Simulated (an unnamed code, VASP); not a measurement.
# BC149 (amorphous carbon): VASP beside the unnamed code, part 2 of 2

Aim: how closely do two programs agree when they are given the same cell, functional and k mesh? Of the first pair: The structure shown is the start of the unnamed-code relaxation below; VASP solves that cell, so the two are compared at the walk's first step.

VASP 6.6.1 and the unnamed code.

So far: The starting structure; the unnamed code: relaxation, PBE; VASP: single point, PBE, start cell, pair 1.

**4. Differences**

Known differences besides the potentials themselves: the cutoff is 420 eV in the unnamed code and 520 eV in VASP (PREC = Accurate, projectors in real space). Total energies have different zeros and are not compared.

Forces on 10 of the 150 atoms, those with the largest forces and the largest differences (eV/Å; atoms numbered as in POSCAR):

```csv
atom,"unnamed code x, y, z","VASP x, y, z"
C1,"-1.754, -2.438, -0.295","-1.731, -2.466, -0.291"
C21,"-0.401, 0.513, -0.100","-0.398, 0.517, -0.128"
C52,"-0.228, 0.783, -0.685","-0.257, 0.778, -0.683"
C63,"-0.100, 0.199, 0.068","-0.117, 0.258, 0.081"
C98,"0.020, -0.010, -0.045","0.027, -0.064, -0.041"
C119,"-1.834, 1.768, -0.113","-1.828, 1.732, -0.110"
C133,"-0.541, -0.621, -0.103","-0.567, -0.628, -0.098"
C140,"0.002, -0.072, -0.044","0.044, -0.051, -0.026"
C147,"0.977, 0.440, 2.782","0.973, 0.454, 2.777"
B150,"2.351, -0.024, -0.975","2.369, -0.001, -0.980"
```

The forces differ by 16 meV/Å r.m.s., which is 5.4 % of the r.m.s. force of 0.288 eV/Å (both taken over all components).

**5. The unnamed code: relaxation, PBE**

This run makes the geometry at which the two programs are then compared.

The structure compared here is the end of the unnamed-code relaxation.

This is the run of step 2 again, met here at its other cell.

**6. VASP: single point, PBE, relaxed atoms in a fixed cell, pair 2**

The same cell, functional, mesh and smearing now go to VASP, with its own data sets.

INCAR reads:

```
SYSTEM = BC149
PREC = Accurate
ENCUT = 520
EDIFF = 1E-06
NELM = 120
ISMEAR = 0
SIGMA = 0.05
LREAL = Auto
ALGO = Normal
GGA = PE
NBANDS = 404
LORBIT = 11
LWAVE = .FALSE.
LCHARG = .FALSE.
ISIF = 2
LASPH = .TRUE.
GGA_COMPAT = .FALSE.
```

POSCAR reads:

```
BC149
1.0
   10.0824000000      0.0000000000      0.0000000000
    0.0000000000     10.0824000000      0.0000000000
    0.0000000000      0.0000000000     10.0824000000
C B
149 1
Direct
    0.1828800000      0.2437800000      0.6866800000
    0.4205400000      0.1605000000      0.7645700000
[... 1 atom line left out ...]
    0.0176700000      0.4837000000      0.7005300000
    0.0667500000      0.2630500000      0.4677900000
[... 1 atom line left out ...]
    0.5051900000      0.5378800000      0.8984800000
    0.3336200000      0.1843400000      0.3379700000
    0.1081100000      0.2433700000      0.9676700000
[... 7 atom lines left out ...]
    0.2072700000      0.6141300000      0.7364000000
[... 2 atom lines left out ...]
    0.2280000000      0.1565000000      0.9455300000
[... 5 atom lines left out ...]
    0.0100500000      0.4628300000      0.8676500000
[... 3 atom lines left out ...]
    0.1750000000      0.2316600000      0.5397200000
[... 1 atom line left out ...]
    0.2671100000      0.4558500000      0.0827300000
[... 7 atom lines left out ...]
    0.5250900000      0.1644900000      0.8875100000
[... 9 atom lines left out ...]
    0.4040200000      0.6311900000      0.9343900000
[... 1 atom line left out ...]
    0.2906000000      0.2142200000      0.8071900000
[... 3 atom lines left out ...]
    0.9488800000      0.6149400000      0.6167500000
[... 3 atom lines left out ...]
    0.3822800000      0.6874200000      0.4775400000
[... 1 atom line left out ...]
    0.3275100000      0.5415400000      0.4542800000
[... 6 atom lines left out ...]
    0.9997700000      0.0866200000      0.7242900000
[... 1 atom line left out ...]
    0.0857500000      0.5416000000      0.4309200000
[... 1 atom line left out ...]
    0.1583000000      0.6733400000      0.8567700000
[... 1 atom line left out ...]
    0.6187900000      0.4564800000      0.6738400000
[... 18 atom lines left out ...]
    0.1893500000      0.5542400000      0.5288300000
[... 1 atom line left out ...]
    0.3174200000      0.0491000000      0.5511100000
[... 2 atom lines left out ...]
    0.0458300000      0.2437100000      0.7369500000
[... 1 atom line left out ...]
    0.1815000000      0.6898700000      0.6078100000
    0.0511700000      0.3126900000      0.8681900000
[... 5 atom lines left out ...]
    0.1016200000      0.5672400000      0.9384700000
[... 5 atom lines left out ...]
    0.2943300000      0.3650800000      0.9906100000
[... 3 atom lines left out ...]
    0.5448800000      0.5232000000      0.5843100000
    0.1679500000      0.4911000000      0.6680500000
[... 1 atom line left out ...]
    0.5565600000      0.3525800000      0.7534600000
[... 1 atom line left out ...]
    0.4947800000      0.2495000000      0.6659800000
    0.3095000000      0.7513300000      0.5874500000
[... 6 atom lines left out ...]
    0.9531800000      0.3459300000      0.6657800000
    0.9351200000      0.3018600000      0.5248400000
    0.4593900000      0.4201500000      0.8393500000
    0.3068600000      0.2026600000      0.4895100000
[... 2 atom lines left out ...]
    0.3225900000      0.2279400000      0.0517300000
[... 2 atom lines left out ...]
    0.3125300000      0.6712400000      0.8235900000
[... 1 atom line left out ...]
    0.3992200000      0.0323300000      0.6845500000
    0.3909300000      0.3194500000      0.5740800000
    0.4456900000      0.4438700000      0.4954600000
[... 2 atom lines left out ...]
    0.3258800000      0.3642900000      0.8488000000
[... 2 atom lines left out ...]
    0.2676000000      0.3740200000      0.6877400000
```

KPOINTS reads:

```
Automatic mesh
0
Gamma
1 1 1
0 0 0
```

PAW data sets: C and B (PBE family, release 64).

On the command line:

```console
$ export OMP_NUM_THREADS=3
$ mpirun -np 1 vasp_gam
```

Numbers of over 12 decimals in the logs are rounded to 6 here.

The program printed:

```text
[... set-up lines as in an earlier step ...]
 entering main loop
       N       E                     dE             d eps       ncg     rms          rms(c)
DAV:   1     0.406892785893E+04    0.40689E+04   -0.35771E+05   808   0.151E+03
DAV:   2    -0.923488015826E+03   -0.49924E+04   -0.46803E+04  1036   0.343E+02
DAV:   3    -0.131219556714E+04   -0.38871E+03   -0.37905E+03   992   0.926E+01
DAV:   4    -0.132315388217E+04   -0.10958E+02   -0.10858E+02   968   0.165E+01
[...]
DAV:  17    -0.126665832433E+04   -0.38144E-04   -0.92866E-05   936   0.148E-02    0.173E-02
DAV:  18    -0.126665832544E+04   -0.11063E-05   -0.24001E-05   976   0.729E-03    0.621E-03
DAV:  19    -0.126665832591E+04   -0.46454E-06   -0.65501E-06   936   0.386E-03
   1 F= -.12666583E+04 E0= -.12666442E+04  d E =-.282096E-01
```

From OUTCAR (step 6):

```text
  FREE ENERGIE OF THE ION-ELECTRON SYSTEM (eV)
  ---------------------------------------------------
  free  energy   TOTEN  =     -1266.6583259051 eV

  energy  without entropy=    -1266.6301163081  energy(sigma->0) =    -1266.64422111
```

The run ends at a pressure of -4.56 GPa, with forces up to 0.069 eV/Å.

**7. Differences**

The largest component of a force difference here is 53 meV/Å.

**8. What came out**

```yaml
r_m_s_force_difference_single_point_pbe_start_cell_pair_1: 5.4 % of the r.m.s. force
r_m_s_force_difference_single_point_pbe_relaxed_atoms_in_a_fixed_cell_pair_2: 15 meV/Å
```

The r.m.s. force difference is 5.4 % of the r.m.s. force (single point, PBE, start cell, pair 1), beyond the 3 % picked in this series as the mark of a large difference. What causes the difference of the single point, PBE, start cell, pair 1 pair stays open here. What causes the difference of the single point, PBE, relaxed atoms in a fixed cell, pair 2 pair stays open here. Such differences can come from data sets, numerical settings and the points named under the comparisons, not from the functional's error against experiment.

[Lines on the potential files, build, host, timing and source positions are cut from VASP's logs without a mark.]

[Logs are printed without paths, hosts, clocks, repeated set-up lines and the standing remarks that a program may print on its own settings, such as how far it seeks lower states.]

[Hosts, paths, dates, database ids (printed as entryN), source tags and the programs' standing remarks are cut or masked in the printed files.]

[VASP runs that did not converge can be left out without a line of their own.]
